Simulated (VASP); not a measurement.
A convergence study with VASP on ZnS (wurtzite): one setting is varied, all else stays as given below, so the limit is that of these other settings. ε∞ is the independent-particle value.

```
CELL_PARAMETERS angstrom
      1.91000    -3.30822     0.00000
      1.91000     3.30822     0.00000
      0.00000     0.00000     6.26000
ATOMIC_POSITIONS crystal
  Zn 0.66667 0.33333 0.50000
  Zn 0.33333 0.66667 0.00000
  S  0.66667 0.33333 0.87500
  S  0.33333 0.66667 0.37500
```

All values below come from PBE GGA, VASP's PBE PAW potentials (set 64) (plane waves; VASP). The tightest run used: 550 eV cut-off, 6×6×3 Γ-centred mesh, Gaussian smearing of 0.050 eV, potentials Zn S.

### Question
The settings run are NBANDS = 19; NBANDS = 20; NBANDS = 22; NBANDS = 26; NBANDS = 34; NBANDS = 50; NBANDS = 82; NBANDS = 146. From which on does the mean ε∞ stay within 0.3  of the tightest run?

### Answer
From NBANDS = 26 on: it is off by 0.30 there and by no more than 0.3 in any finer run, while NBANDS = 22 is off by 1.06.
| setting | mean ε∞ | bands | difference judged () |
|---|---|---|---|
| NBANDS = 19 | 3.25 | 19 | 3.25 |
| NBANDS = 20 | 4.40 | 20 | 2.11 |
| NBANDS = 22 | 5.45 | 22 | 1.06 |
| NBANDS = 26 | 6.21 | 26 | 0.30 |
| NBANDS = 34 | 6.42 | 34 | 0.08 |
| NBANDS = 50 | 6.46 | 50 | 0.04 |
| NBANDS = 82 | 6.49 | 82 | 0.01 |
| NBANDS = 146 | 6.50 | 146 | 0.00 |

The compound is ZnS in the wurtzite structure, the high-temperature form. The cell was not relaxed at this level.
